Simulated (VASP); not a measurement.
A convergence study with VASP on BaHfO$_{3}$ (cubic perovskite): a few settings are varied, all else stays as given below, so the limit is that of these other settings.

```xyz
5
Lattice="4.1700 0.0000 0.0000 0.0000 4.1700 0.0000 0.0000 0.0000 4.1700" Properties=species:S:1:pos:R:3 pbc="T T T"
Ba     0.0000     0.0000     0.0000
Hf     2.0850     2.0850     2.0850
O      2.0850     0.0000     2.0850
O      0.0000     2.0850     2.0850
O      2.0850     2.0850     0.0000
```

All values below come from PBE GGA, VASP's PBE PAW potentials (set 64) (plane waves; VASP 6.6.1). The last row used: 700 eV cut-off, 12×12×12 Γ-centred mesh, second-order Methfessel-Paxton smearing of 0.40 eV, potentials Ba_sv Hf_pv O.

Unless said otherwise, spin-orbit coupling is left out, though it shifts the bands of the heavy elements here. Gaps are read on the run's mesh, which can miss a band edge. Methfessel-Paxton smearing (ISMEAR = 1 or 2) is unsuited to insulators, as it can give states near the band edges unphysical occupations: the small shifts in its rows against the other smearings on the same mesh are numerical artefacts, not properties of the crystal.

```tsv
setting	E (eV/atom)	pressure (GPa)	gap on the mesh (eV)	irreducible k-points
ISMEAR = -1, SIGMA = 0.01, 3×3×3 mesh	-8.6973	3.75	3.774	4
ISMEAR = -1, SIGMA = 0.1, 3×3×3 mesh	-8.6973	3.75	3.774	4
ISMEAR = 0, SIGMA = 0.01, 3×3×3 mesh	-8.6973	3.75	3.774	4
ISMEAR = 0, SIGMA = 0.2, 3×3×3 mesh	-8.6973	3.75	3.774	4
ISMEAR = 1, SIGMA = 0.05, 3×3×3 mesh	-8.6973	3.71	3.774	4
ISMEAR = 1, SIGMA = 0.2, 3×3×3 mesh	-8.6966	3.70	3.776	4
ISMEAR = 2, SIGMA = 0.05, 3×3×3 mesh	-8.6973	3.75	3.774	4
ISMEAR = 2, SIGMA = 0.2, 3×3×3 mesh	-8.6967	3.66	3.775	4
ISMEAR = -1, SIGMA = 0.01, 6×6×6 mesh	-8.7113	3.55	3.590	20
ISMEAR = -1, SIGMA = 0.2, 6×6×6 mesh	-8.7113	3.55	3.590	20
ISMEAR = 0, SIGMA = 0.01, 6×6×6 mesh	-8.7113	3.55	3.590	20
ISMEAR = 0, SIGMA = 0.4, 6×6×6 mesh	-8.7113	3.55	3.590	20
ISMEAR = 1, SIGMA = 0.05, 6×6×6 mesh	-8.7113	3.55	3.590	20
ISMEAR = 1, SIGMA = 0.4, 6×6×6 mesh	-8.7108	3.56	3.596	20
ISMEAR = 2, SIGMA = 0.05, 6×6×6 mesh	-8.7113	3.55	3.590	20
ISMEAR = 2, SIGMA = 0.4, 6×6×6 mesh	-8.7108	3.57	3.593	20
ISMEAR = -1, SIGMA = 0.05, 12×12×12 mesh	-8.7114	3.54	3.590	84
ISMEAR = -1, SIGMA = 0.2, 12×12×12 mesh	-8.7114	3.54	3.590	84
ISMEAR = 0, SIGMA = 0.1, 12×12×12 mesh	-8.7114	3.54	3.590	84
ISMEAR = 0, SIGMA = 0.4, 12×12×12 mesh	-8.7114	3.54	3.590	84
ISMEAR = 1, SIGMA = 0.1, 12×12×12 mesh	-8.7114	3.53	3.590	84
ISMEAR = 1, SIGMA = 0.4, 12×12×12 mesh	-8.7111	3.55	3.596	84
ISMEAR = 2, SIGMA = 0.1, 12×12×12 mesh	-8.7114	3.53	3.590	84
ISMEAR = 2, SIGMA = 0.4, 12×12×12 mesh	-8.7110	3.54	3.592	84
```

Left out are rungs that failed or repeat a setting and relaxations that didn't move; long series are thinned to 24 rows.

The compound is BaHfO3 in the cubic perovskite structure. The cell was not relaxed at this level.
